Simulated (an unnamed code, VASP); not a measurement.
## Cross-check of Si7H2Cl between VASP and the unnamed code

One calculation is typed for both programs; each brings its own data sets. How far apart do they land? Of the first pair: The structure shown is the start of the unnamed-code relaxation below; VASP solves that cell, so the two are compared at the walk's first step.

Method: plane waves, with VASP 6.6.1 beside it; PBE, in the unnamed code.

## Step 1: The starting structure

The cell holds 20 atoms: 14 Si, 4 H and 2 Cl. Cell: a = 7.735 Å, b = 3.868 Å, c = 26.008 Å, α = 90.0°, β = 90.0°, γ = 90.0°. It derives from Si. Vacuum lies along c.

## Step 2: unnamed code: relaxation, PBE

The unnamed code runs on its PAW soft_1 files.

The two programs are compared at the cell with which this relaxation starts, whose forces are those of its first step.

The input, input.yaml:

```yaml
crystal:
  lattice:
    - [7.7354058433, 0.0, 0.0]
    - [0.0, 3.8677029217, 0.0]
    - [0.0, 0.0, 26.0076884557]
  atoms:
    - { symbol: Si, position: [0.0, 0.0, 0.322771] }
    - { symbol: Si, position: [0.5, 0.0, 0.322771] }
    - { symbol: Si, position: [0.25, 0.0, 0.375349] }
    - { symbol: Si, position: [0.75, 0.0, 0.375349] }
    - { symbol: Si, position: [0.25, 0.5, 0.427928] }
    - { symbol: Si, position: [0.75, 0.5, 0.427928] }
    - { symbol: Si, position: [0.0, 0.5, 0.480506] }
    - { symbol: Si, position: [0.5, 0.5, 0.480506] }
    - { symbol: Si, position: [0.0, 0.0, 0.533084] }
    - { symbol: Si, position: [0.5, 0.0, 0.533084] }
    - { symbol: Si, position: [0.25, 0.0, 0.585662] }
    - { symbol: Si, position: [0.75, 0.0, 0.585662] }
    - { symbol: Si, position: [0.346175, 0.5, 0.632452] }
    - { symbol: Si, position: [0.653825, 0.5, 0.632452] }
    - { symbol: H, position: [0.0, 0.317043, 0.289422] }
    - { symbol: H, position: [0.0, 0.682957, 0.289422] }
    - { symbol: H, position: [0.5, 0.317043, 0.289422] }
    - { symbol: H, position: [0.5, 0.682957, 0.289422] }
    - { symbol: Cl, position: [0.256204, 0.5, 0.710578] }
    - { symbol: Cl, position: [0.743796, 0.5, 0.710578] }
  periodic: [true, true, false]
kpoints:
  mp_grid: { grid: [4, 8, 1] }
hamiltonian:
  xc: pbe
  pseudopotentials: { kind: paw, paw: { folder: soft_1 } }
scf:
  occupations: { method: gaussian, width: 0.03 }
output:
  forces: true
  eigenvalues: true
relax:
  adjacent_minimum: "off"
  f_tol: 0.003
  max_steps: 120
  constraints: [{ sites: [0, 1, 2, 3, 14, 15, 16, 17] }]
```

Started as:

```sh
$ dft run input.yaml --threads 8 --pin off --max-ram 20480MiB --backend cpu --events-out ev --progress --plain --runs-dir out
```

Numbers of over 12 decimals in the logs are rounded to 6 here.

The log of the run:

```text
Warning: crystal.periodic: the lattice vector that does not repeat stood 0.000° off the slab's normal, 26.008 Å along it as the deck builds it. The run solves the slab on a vector along the normal, 45.707 Å long, with every atom where it was (on the deck's vector they left 15.05 Å outside them, and the widest stretch free of ions among them is 2.03 Å). A fractional position that the run reports is one of the run's ce [...]
The last accepted step is kept in <dir> (removed where the run ends without a failure and the disk answers)
crystal.periodic: the lattice vector that does not repeat stood 0.000° off the slab's normal, 26.008 Å along it as the deck builds it. The run solves the slab on a vector along the normal, 45.707 Å long, with every atom where it was (on the deck's vector they left 15.05 Å outside them, and the widest stretch free of ions among them is 2.03 Å). A fractional position that the run reports is one of the run's cell, which [...]
Engine: dft, x86_64-unknown-linux-gnu
Pseudopotentials: kind: paw
Pseudopotential: Si, paw, valence charge 4, recommended cutoff 420 eV (normal), soft_1/Si.paw
Pseudopotential: H, paw, valence charge 1, recommended cutoff 420 eV (normal), soft_1/H.paw
Pseudopotential: Cl, paw, valence charge 7, recommended cutoff 420 eV (normal), soft_1/Cl.paw
Functional definition: PBE
  parameter kappa = 0.804
[...]
SCF iter   5: F=—  HF=-11125.394853 eV  |F-HF|=—  |Δ(HF+E_count)|=   3.18e-8  Δρ=1.45e-6  dr2=3.91e-8  ethr=6.84e-10  ⟨swp⟩=2.8  Hψ=1210  notcnv=0  defer=1
SCF iter   6: F=-11125.394853 eV  HF=-11125.394853 eV  |F-HF|=5.35e-10  |Δ(HF+E_count)|=  5.00e-10  Δρ=6.26e-7  dr2=5.15e-9  ethr=1.22e-11  ⟨swp⟩=11.3  Hψ=5382  notcnv=0
SCF 5 converged in 6 iterations: F = -11125.394853 eV  dr2 = 5.15e-9
relax step   5: F+E_penalty+E_count = -11125.39485299 eV  Δ(F+E_penalty+E_count) = -2.324e-5 eV  max|allowed force component| = 3.975e-3 eV/Å  Δτ_max = 0.0023 Å  (6 SCF iters, accepted)
[...]
relax step   6: F+E_penalty+E_count = -11125.39485317 eV  Δ(F+E_penalty+E_count) = -1.761e-7 eV  max|allowed force component| = 5.777e-3 eV/Å  Δτ_max = 0.0010 Å  (5 SCF iters, accepted)
[...]
relax step   7: F+E_penalty+E_count = -11125.39485624 eV  Δ(F+E_penalty+E_count) = -3.074e-6 eV  max|allowed force component| = 8.909e-5 eV/Å  Δτ_max = 0.0003 Å  (5 SCF iters, accepted)
SCF converged after 5 iterations
Free energy (F): -11125.394856 eV
Harris-Foulkes:  -11125.394856 eV  (|F-HF|=6.00e-9)
Internal energy: -11125.394856 eV  (E = F + TS)
E sigma→0 (E₀):  -11125.394856 eV
Fermi energy:    -4.894042 eV
--- Per-component energies (eV) ---
  E_band       = -776.033421
  E_kinetic    = 925.003868
  E_local      = -121341.163221  (includes V_loc(G=0)·N_el)
  E_nonlocal   = 382.507691
  E_hartree    = 60115.697019
  E_xc         = -1037.665294
  E_vxc        = -942.809356  (∫ρ·V_xc dr)
  E_paw        = -8482.417094  (= ΣΔE_a)
  E_vpaw       = -30.967302  (= ΣTr[D̂ρ^β])
  E_aug_tail   = -0.003165  (compensation charges beyond the density's cutoff)
  E_ewald      = 58312.645339
  E_smearing   = -0.000000  (= −TS)
  E_closure    = -0.000000  (closes the sum)
  Σ components = -11125.394856   (vs F -11125.394856, Δ=0.00e0)
--- Forces (eV/Å), atoms counted from 1 ---
  atom   1  Si     0.00000000     0.00000000     0.09068627
  atom   2  Si     0.00000000     0.00000000     0.18169292
  atom   3  Si    -0.20780391     0.00000000    -0.15602446
  atom   4  Si     0.20780391     0.00000000    -0.15602446
  atom   5  Si     0.00008909     0.00000000    -0.00004527
  atom   6  Si    -0.00008909     0.00000000    -0.00004527
  atom   7  Si     0.00000000     0.00000000     0.00007031
  atom   8  Si     0.00000000     0.00000000    -0.00005401
  atom   9  Si     0.00000000     0.00000000    -0.00006388
  atom  10  Si     0.00000000     0.00000000    -0.00002742
  atom  11  Si    -0.00007689     0.00000000     0.00001201
  atom  12  Si     0.00007689     0.00000000     0.00001201
  atom  13  Si     0.00006310     0.00000000     0.00005860
  atom  14  Si    -0.00006310     0.00000000     0.00005860
  atom  15  H      0.00000000    -0.58631884     0.00002765
  atom  16  H      0.00000000     0.58631884     0.00002765
  atom  17  H      0.00000000    -0.57842535     0.01986398
  atom  18  H      0.00000000     0.57842535     0.01986398
  atom  19  Cl    -0.00000523     0.00000000    -0.00003303
  atom  20  Cl     0.00000523     0.00000000    -0.00003303
  max |Σ_I F_I| component: 2.32e-5 eV/Å
--- Band table (eV; the first three rows and the last of 15) ---
  k-point 0: bands = ["-20.8681", "-20.7134", "-16.6900", "-16.0284", "-14.9978", "-14.7439", "-14.7347", "-14.2576", "-14.2273", "-13.5168", "-11.9451", "-11.4346", "-11.4171", "-10.8341", "-10.2359", "-9.7239", "-9.1427", "-8.6418", "-8.5871", "-8.2205", "-7.8583", "-7.8518", "-7.7432", "-7.6570", "-7.5974", "-7.2590", "-7.1585", "-6.9184", "-6.8534", "-6.6866", "-6.4892", "-6.3119", "-6.3070", "-5.9041", "-5.7500" [...]
  k-point 1: bands = ["-20.8513", "-20.6986", "-16.5587", "-15.9058", "-14.8851", "-14.6089", "-14.6074", "-14.1311", "-14.1006", "-13.4220", "-11.9591", "-11.4034", "-11.3941", "-10.8655", "-10.3633", "-9.6788", "-9.2182", "-9.0697", "-8.5872", "-8.5870", "-8.1258", "-8.0751", "-8.0620", "-7.8196", "-7.6121", "-7.5333", "-7.2940", "-7.2854", "-7.1965", "-7.0522", "-6.9815", "-6.7529", "-6.6397", "-6.3189", "-6.1275" [...]
  k-point 2: bands = ["-20.8102", "-20.6625", "-16.1718", "-15.5520", "-14.5872", "-14.2320", "-14.2091", "-13.7593", "-13.7343", "-13.2583", "-12.0409", "-11.4507", "-11.4157", "-11.0746", "-10.9091", "-10.0229", "-9.7527", "-9.5516", "-9.2777", "-8.7567", "-8.7426", "-8.6098", "-8.5424", "-8.4216", "-8.0584", "-8.0509", "-7.8763", "-7.7495", "-7.7269", "-7.3934", "-7.2072", "-7.0279", "-6.8590", "-6.4578", "-6.3710 [...]
  k-point 14: bands = ["-20.7195", "-20.6436", "-14.4258", "-14.2947", "-14.2099", "-14.1951", "-14.1945", "-14.0338", "-13.7102", "-12.2072", "-11.6877", "-11.5895", "-11.5714", "-11.5134", "-11.2141", "-11.1708", "-11.0414", "-11.0092", "-9.8658", "-9.3853", "-9.0730", "-8.8721", "-8.8176", "-8.5496", "-8.3983", "-8.1511", "-8.1231", "-7.9874", "-7.8796", "-7.7766", "-7.6734", "-7.5349", "-7.4619", "-7.1561", "-6.8734", "-6.8192", "-6.6667", "-3.5215", "-3.4915", "-3.4322", "-3.1156", "-3.1145", "-2.9184", "-2.4022", "-2.2430", "-1.9755", "-1.5961", "-1.4969", "-1.3352", "-1.2193", "-0.6920", "-0.1837", "0.0691", "0.0868", "0.5579", "0.5647", "0.5765"]
  ° read free of the cell's end (the report's vacuum.weakly_bound_levels)
--- Relaxed structure (7 steps of the walk, 7 accepted, 0 SCFs on fresh bases) ---
  F+E_penalty+E_count = -11125.39485624 eV   max|allowed force component| = 8.909e-5 eV/Å
  cell:  # Å, volume = 1367.4612 Å³
    - [7.7354058433, 0.0, 0.0]
    - [0.0, 3.8677029217, 0.0]
    - [0.0, 0.0, 45.706588]
  atoms:
    - { symbol: Si, position: [0.0, 0.0, 0.183661] }
    - { symbol: Si, position: [0.5, 0.0, 0.183661] }
    - { symbol: Si, position: [0.25, 0.0, 0.213579] }
    - { symbol: Si, position: [0.75, 0.0, 0.213579] }
    - { symbol: Si, position: [0.246107, 0.5, 0.243402] }
    - { symbol: Si, position: [0.753893, 0.5, 0.243402] }
    - { symbol: Si, position: [0.0, 0.5, 0.274937] }
    - { symbol: Si, position: [0.5, 0.5, 0.271560] }
    - { symbol: Si, position: [0.0, 0.0, 0.305650] }
    - { symbol: Si, position: [0.5, 0.0, 0.300658] }
    - { symbol: Si, position: [0.262215, 0.0, 0.333175] }
    - { symbol: Si, position: [0.737785, 0.0, 0.333175] }
    - { symbol: Si, position: [0.342963, 0.5, 0.359777] }
    - { symbol: Si, position: [0.657037, 0.5, 0.359777] }
    - { symbol: H, position: [0.0, 0.317043, 0.164685] }
    - { symbol: H, position: [0.0, 0.682957, 0.164685] }
    - { symbol: H, position: [0.5, 0.317043, 0.164685] }
    - { symbol: H, position: [0.5, 0.682957, 0.164685] }
    - { symbol: Cl, position: [0.252450, 0.5, 0.402463] }
    - { symbol: Cl, position: [0.747550, 0.5, 0.402463] }
```

It took 2.3 min on 8 threads of Intel Xeon at 2.70GHz, shared host; peak memory 3.5 GiB.

[end of part 1 of 2]

[Lines on the potential files, build, host, timing and source positions are cut from VASP's logs without a mark.]

[Logs are printed without paths, hosts, clocks, repeated set-up lines and the standing remarks that a program may print on its own settings, such as how far it seeks lower states.]

[Hosts, paths, dates, database ids (printed as entryN), source tags and the programs' standing remarks are cut or masked in the printed files.]

[VASP runs that did not converge can be left out without a line of their own.]
